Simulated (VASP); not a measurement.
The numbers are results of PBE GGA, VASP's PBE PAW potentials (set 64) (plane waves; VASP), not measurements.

Input for VASP

INCAR:
```
SYSTEM  =  Er
PREC  =  Accurate; ENCUT  =  400; LREAL  =  .False.
LASPH  =  .True.; KSPACING  =  0.16; KGAMMA  =  .False.
EDIFF  =  1E-6; NELM  =  100; ALGO  =  Normal
LMAXMIX  =  6
ISMEAR  =  1; SIGMA  =  0.1
GGA  =  PE
ISIF  =  2
LWAVE  =  .False.; LCHARG  =  .False.
```

File POSCAR:
```
Er
1
    1.8131930000    -3.0636130000     0.0000000000
    1.8131930000     3.0636130000     0.0000000000
    0.0000000000     0.0000000000     5.4381770000
Er
2
Direct
  0.3333330000   0.6666670000   0.2500000000
  0.6941370000   0.3608030000   0.7500000000
```

POTCAR, in this order: Er_3 (PBE.64 set). Program: vasp_std.

The 4f electrons are frozen in the core of the lanthanide potential, so the 4f levels and their magnetism are missing. Gaps are read on the run's mesh, which can miss a band edge.

Task: What does the run give for the energy per atom (σ→0), pressure, largest force, band gap (on the k-mesh)?

Result: 
```
Quantity                                                     Value
------------------------  ----------------------------------------
energy per atom (σ→0)                               -4.487 eV/atom
band gap (on the k-mesh)  none (metal, semimetal or under 0.01 eV)
pressure                                                  1.10 GPa
largest force                                           0.142 eV/Å
```

**OSZICAR**
```
...
DAV:   5    -0.896757453883E+01   -0.35451E-02   -0.33639E-02 15329   0.180E+00    0.251E+01
DAV:   6    -0.896371608308E+01    0.38585E-02   -0.30659E-02 14874   0.341E+00    0.149E+01
DAV:   7    -0.897388175595E+01   -0.10166E-01   -0.53478E-02 14480   0.443E+00    0.377E-01
DAV:   8    -0.897367463047E+01    0.20713E-03   -0.34912E-03 14465   0.815E-01    0.957E-02
DAV:   9    -0.897368207065E+01   -0.74402E-05   -0.20364E-04 15196   0.199E-01    0.325E-02
DAV:  10    -0.897367574184E+01    0.63288E-05   -0.27482E-05 14980   0.672E-02    0.429E-02
DAV:  11    -0.897367656114E+01   -0.81929E-06   -0.16166E-06  9641   0.196E-02
   1 F= -.89736766E+01 E0= -.89734093E+01  d E =-.801729E-03
```

The crystal is Er in a distorted hcp structure: the cell is strained in the basal plane, so the lattice is no longer hexagonal, and atoms are displaced from their ideal sites. Nothing was relaxed, so the pressure and forces are those of this distorted structure. The run is one of a series of settings (KGAMMA = .FALSE., KSPACING = 0.16, KPOINTS file removed against the base run), some of them coarse on purpose.
